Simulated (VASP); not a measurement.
# YS (Fm-3m) in VASP: further runs, part 2 of 2

VASP 6.6.1. Earlier steps stand in the parts before.

**5. Single point, r2SCAN**

This run uses another cell than the first one, of 21.10 Å³/atom.

Input file POSCAR:

```
YS
1.0
    0.0000000000      2.7634834078      2.7634834078
    2.7634834078      0.0000000000      2.7634834078
    2.7634834078      2.7634834078      0.0000000000
Y S
1 1
Direct
    0.0000000000      0.0000000000      0.0000000000
    0.5000000000      0.5000000000      0.5000000000
```

Input file INCAR.step1:

```
SYSTEM = YS
PREC = Accurate
ENCUT = 520
ISMEAR = 0
SIGMA = 0.05
LREAL = .FALSE.
LASPH = .TRUE.
NELM = 80
NBANDS = 16
GGA = PE
ALGO = Normal
EDIFF = 1E-4
LWAVE = .TRUE.
LCHARG = .FALSE.
```

Input file INCAR.step2:

```
SYSTEM = YS
PREC = Accurate
ENCUT = 520
EDIFF = 1E-6
ISMEAR = 0
SIGMA = 0.05
LREAL = .FALSE.
LASPH = .TRUE.
NELM = 80
ALGO = Normal
ISIF = 2
LWAVE = .FALSE.
LCHARG = .FALSE.
METAGGA = R2SCAN
LMIXTAU = .TRUE.
NBANDS = 16
ISTART = 1
```

Input file KPOINTS:

```
Automatic mesh
0
G
  7 7 7
  0 0 0
```

Potentials or basis: VASP PAW PBE potentials, release 64 (Y_sv, S).

Run with:

```sh
> cat potpaw_PBE.64/Y_sv/POTCAR potpaw_PBE.64/S/POTCAR > POTCAR
> cp INCAR.step1 INCAR
> mpirun -np 1 vasp_std > vasp.out
> cp INCAR.step2 INCAR
> mpirun -np 1 vasp_std > vasp.out
```

OUTCAR:

```text
SYSTEM = YS
   PREC = Accurate
   ENCUT = 520
   EDIFF = 1E-6
   ISMEAR = 0
   LREAL = .FALSE.
   LASPH = .TRUE.
   NELM = 80
   ISIF = 2
   METAGGA = R2SCAN
   ISTART = 1

 ion  position               nearest neighbor table
   1  0.000  0.000  0.000-   2 2.76   2 2.76   2 2.76   2 2.76   2 2.76   2 2.76
   2  0.500  0.500  0.500-   1 2.76   1 2.76   1 2.76   1 2.76   1 2.76   1 2.76

  LATTYP: Found a face centered cubic cell.
 ALAT       =     5.5269668156

  Lattice vectors:

 A1 = (   0.0000000000,   2.7634834078,   2.7634834078)
 A2 = (   2.7634834078,   0.0000000000,   2.7634834078)
 A3 = (   2.7634834078,   2.7634834078,   0.0000000000)

Analysis of symmetry for initial positions (statically):
=====================================================================
 Subroutine PRICEL returns:
 Original cell was already a primitive cell.

 Routine SETGRP: Setting up the symmetry group for a
 face centered cubic supercell.

 Subroutine GETGRP returns: Found 48 space group operations
 (whereof 48 operations were pure point group operations)
 out of a pool of 48 trial point group operations.

The static configuration has the point symmetry O_h .

Analysis of symmetry for dynamics (positions and initial velocities):
=====================================================================
 Subroutine PRICEL returns:
 Original cell was already a primitive cell.

 Routine SETGRP: Setting up the symmetry group for a
 face centered cubic supercell.

 Subroutine GETGRP returns: Found 48 space group operations
 (whereof 48 operations were pure point group operations)
 out of a pool of 48 trial point group operations.

The dynamic configuration has the point symmetry O_h .

 Subroutine INISYM returns: Found 48 space group operations
 (whereof 48 operations are pure point group operations),
 and found     1 'primitive' translations

----------------------------------------------------------------------------------------

                                     Primitive cell

  volume of cell :      42.2086

  direct lattice vectors                    reciprocal lattice vectors
     0.000000000  2.763483408  2.763483408    -0.180931066  0.180931066  0.180931066
     2.763483408  0.000000000  2.763483408     0.180931066 -0.180931066  0.180931066
     2.763483408  2.763483408  0.000000000     0.180931066  0.180931066 -0.180931066

  length of vectors
     3.908155715  3.908155715  3.908155715     0.313381800  0.313381800  0.313381800

  position of ions in fractional coordinates (direct lattice)
     0.000000000  0.000000000  0.000000000
     0.500000000  0.500000000  0.500000000

  ion indices of the primitive-cell ions
   primitive index   ion index
                 1           1
                 2           2

----------------------------------------------------------------------------------------

 KPOINTS: Automatic mesh

Automatic generation of k-mesh.
 Grid dimensions read from file:
 generate k-points for:    7    7    7

 Generating k-lattice:

  Cartesian coordinates                     Fractional coordinates (reciprocal lattice)
    -0.025847295  0.025847295  0.025847295     0.142857143  0.000000000  0.000000000
     0.025847295 -0.025847295  0.025847295     0.000000000  0.142857143  0.000000000
     0.025847295  0.025847295 -0.025847295     0.000000000  0.000000000  0.142857143

  Length of vectors
     0.044768829  0.044768829  0.044768829

  Shift w.r.t. Gamma in fractional coordinates (k-lattice)
     0.000000000  0.000000000  0.000000000

 Subroutine IBZKPT returns following result:
 ===========================================

 Found     20 irreducible k-points:

 Following reciprocal coordinates:
            Coordinates               Weight
  0.000000  0.000000  0.000000      1.000000
  0.142857  0.000000  0.000000      8.000000
  0.285714  0.000000  0.000000      8.000000
  0.428571  0.000000  0.000000      8.000000
  0.142857  0.142857  0.000000      6.000000
  0.285714  0.142857  0.000000     24.000000
[... 12 lines left out ...]
 -0.428571  0.428571  0.142857     24.000000
 -0.285714  0.428571  0.142857     24.000000
   k-points           NKPTS =     20   k-points in BZ     NKDIM =     20   number of bands    NBANDS=     16
   number of dos      NEDOS =    301   number of ions     NIONS =      2
   total plane-waves  NPLWV =  27000
   dimension x,y,z NGX =    30 NGY =   30 NGZ =   30
   dimension x,y,z NGXF=    60 NGYF=   60 NGZF=   60
   ions per type =               1   1
   NGX,Y,Z   is equivalent  to a cutoff of  12.76, 12.76, 12.76 a.u.
   NGXF,Y,Z  is equivalent  to a cutoff of  25.52, 25.52, 25.52 a.u.
 SYSTEM =  YS
   PREC   = accura    normal or accurate (medium, high low for compatibility)
   ISTART =      1    job   : 0-new  1-cont  2-samecut
   ICHARG =      0    charge: 1-file 2-atom 10-const
   ISPIN  =      1    spin polarized calculation?
   LNONCOLLINEAR =      F non collinear calculations
   LSORBIT =      F    spin-orbit coupling
   LASPH  =      T    aspherical Exc in radial PAW
   ENCUT  =  520.0 eV  38.22 Ry    6.18 a.u.   7.27  7.27  7.27*2*pi/ulx,y,z
   NELM   =     80;   NELMIN=  2; NELMDL=  0     # of ELM steps
   EDIFF  = 0.1E-05   stopping-criterion for ELM
   LREAL  =      F    real-space projection
   EDIFFG = 0.1E-04   stopping-criterion for IOM
   NSW    =      0    number of steps for IOM
   IBRION =     -1    ionic relax: 0-MD 1-quasi-New 2-CG
   NFREE  =      0    steps in history (QN), initial steepest desc. (CG)
   ISIF   =      2    stress and relaxation
   ISYM   =      2    0-nonsym 1-usesym 2-fastsym
   POTIM  = 0.5000    time-step for ionic-motion
   TEBEG  =    0.0;   TEEND  =   0.0 temperature during run
   PSTRESS=    0.0 pullay stress
   NELECT =      17.0000    total number of electrons
   NUPDOWN=      -1.0000    fix difference up-down
   EMIN   =  10.00;   EMAX   =-10.00  energy-range for DOS
   EFERMI =   0.00;   METHOD = LEGACY
   ISMEAR =     0;   SIGMA  =   0.05  broadening in eV -4-tet -1-fermi 0-gaus
   EFERMI_NEDOS =   21; number of points for ismear=-14 and -15
   IALGO  =     38    algorithm
   IMIX   =      4    mixing-type and parameters
     AMIX     =   0.40;   BMIX     =  1.00
     AMIX_MAG =   1.60;   BMIX_MAG =  1.00
  volume/ion in A,a.u.               =      21.10       142.42
  Fermi-wavevector in a.u.,A,eV,Ry     =   1.208994  2.284668 19.887192  1.461667
  Thomas-Fermi vector in A             =   2.344585
   LORBIT       =      0    0 simple, 1 ext, 2 COOP (PROOUT), +10 PAW based schemes
   METAGGA = R2SCAN    functional components
   LHFCALC =     F    Hartree Fock is set to
   AEXX    =    0.0000 exact exchange contribution
   IVDW    =     0    specifies the selected vdW correction
   LEPSILON=     F    determine dielectric tensor
   LRPA    =     F    only Hartree local field effects (RPA)
 non-spin polarized calculation
 Gauss-broadening in eV      SIGMA  =   0.05
  energy-cutoff  :      520.00
  volume of cell :       42.21
 maximum number of plane-waves:      1154
 NGX is ok and might be reduce to    30
   NGX = 15   NGY = 15   NGZ = 15

 number of electron      16.9999999 magnetization

 Free energy of the ion-electron system (eV)
  ---------------------------------------------------
  ext. energy  EPLUGINS =         0.00000000
  ---------------------------------------------------
  free energy    TOTEN  =       -32.82276457 eV

  energy without entropy =      -32.81984529  energy(sigma->0) =      -32.82130493

 E-fermi :   7.1658     XC(G=0): -10.9555

 val. band max:        6.9909430060   @ k =   0.1429   0.0000   0.0000
 cond. band min:       7.1879223387   @ k =   0.1429   0.0000   0.0000
 fundamental gap:      0.1969793327
 Fermi energy:         7.1657682060

 k-point     1 :       0.0000    0.0000    0.0000
  band No.  band energies     occupation
      1     -38.2147      2.00000
      2     -17.4930      2.00000
      3     -17.4930      2.00000
      4     -17.4930      2.00000
      5      -9.0601      2.00000
      6       3.0248      2.00000
[... 8 lines left out ...]
     15      14.1142      0.00000
     16      19.4638      0.00000
[... 343 lines left out ...]
 k-point    20 :      -0.2857    0.4286    0.1429
  band No.  band energies     occupation
      1     -38.1792      2.00000
      2     -17.7175      2.00000
      3     -17.7097      2.00000
      4     -17.6009      2.00000
      5      -8.1601      2.00000
      6       0.8030      2.00000
[... 8 lines left out ...]
     15      14.8059      0.00000
     16      15.2250      0.00000

------------------------ aborting loop because EDIFF is reached ----------------------------------------

  FORCE on cell =-STRESS in cart. coord.  units (eV):
  Direction    XX          YY          ZZ          XY          YZ          ZX
  --------------------------------------------------------------------------------------
  -------------------------------------------------------------------------------------
  Total       -0.0208885     -0.0208885     -0.0208885      0.0000000      0.0000000     -0.0000000
  in kB       -0.7928991     -0.7928991     -0.7928991      0.0000000      0.0000000     -0.0000000
  external PRESSURE =      -0.7928991 kB  Pullay stress =       0.0000000 kB

 VOLUME and BASIS-vectors are now :
 -----------------------------------------------------------------------------
  energy-cutoff  :      520.00
  volume of cell :       42.21
      direct lattice vectors                 reciprocal lattice vectors
     0.000000000  2.763483408  2.763483408    -0.180931066  0.180931066  0.180931066
     2.763483408  0.000000000  2.763483408     0.180931066 -0.180931066  0.180931066
     2.763483408  2.763483408  0.000000000     0.180931066  0.180931066 -0.180931066

 POSITION                                       TOTAL-FORCE (eV/Angst)
 -----------------------------------------------------------------------------------
      0.00000      0.00000      0.00000        -0.000000      0.000000      0.000000
      2.76348      2.76348      2.76348         0.000000     -0.000000     -0.000000
 -----------------------------------------------------------------------------------
    total drift:                               -0.000000      0.000000      0.000000

  FREE ENERGIE OF THE ION-ELECTRON SYSTEM (eV)
  ---------------------------------------------------
  free  energy   TOTEN  =       -32.8227645725 eV

  energy  without entropy=      -32.8198452851  energy(sigma->0) =      -32.82130493
```

OSZICAR.step1:

```text
N       E                     dE             d eps       ncg     rms          rms(c)
DAV:   1     0.619789482810E+02    0.61979E+02   -0.79799E+03   640   0.982E+02
DAV:   2    -0.121630204342E+02   -0.74142E+02   -0.68981E+02   872   0.206E+02
DAV:   3    -0.153227169546E+02   -0.31597E+01   -0.31405E+01   824   0.349E+01
DAV:   4    -0.154036804437E+02   -0.80963E-01   -0.80929E-01   872   0.532E+00
DAV:   5    -0.154051979066E+02   -0.15175E-02   -0.15174E-02   872   0.620E-01    0.251E+01
DAV:   6    -0.146463159860E+02    0.75888E+00   -0.10404E+00   720   0.634E+00    0.187E+01
DAV:   7    -0.145960781254E+02    0.50238E-01   -0.41136E-01   952   0.398E+00    0.669E+00
DAV:   8    -0.145868444703E+02    0.92337E-02   -0.83626E-02   744   0.176E+00    0.539E-01
DAV:   9    -0.145858650682E+02    0.97940E-03   -0.74224E-03   760   0.548E-01    0.208E-01
DAV:  10    -0.145856343646E+02    0.23070E-03   -0.60795E-04   752   0.205E-01    0.157E-01
DAV:  11    -0.145856479434E+02   -0.13579E-04   -0.13437E-04   600   0.896E-02
   1 F= -.14585648E+02 E0= -.14584274E+02  d E =-.274765E-02
```

Wall time 52 s (1 thread of Intel Xeon 6975P-C (Granite Rapids), shared host); peak memory 0.18 GiB.

What came out:

* Free energy: -32.8228 eV
* Pressure: -0.1 GPa
* Band gap on the k mesh: zero (an odd number of electrons rules out a gap without spin polarisation)

Caveat: the PAW data sets were made with another functional, which shifts forces and pressure a little.

**6. Overview**

```csv
cell,gap on the mesh (eV),pressure (GPa)
"a = 3.583 Å, angles 60.0°, 2 atoms",none,44.8
"a = 3.658 Å, angles 60.0°, 2 atoms",none,29.9
"a = 3.758 Å, angles 60.0°, 2 atoms",none,14.9
"a = 3.908 Å, angles 60.0°, 2 atoms",none,-0.1
```

Alike in all rows: task single point; level r2SCAN; potentials or basis VASP PAW PBE potentials, release 64 (Y_sv, S); no spin polarisation; k mesh 7 × 7 × 7; cutoff (eV) 520; smearing gaussian 0.05 eV.

Caveats: the PAW data sets were made with another functional, which shifts forces and pressure a little; the cell stands under pressure (at least some runs).

Absolute energies hang on the potentials; compare differences alone.
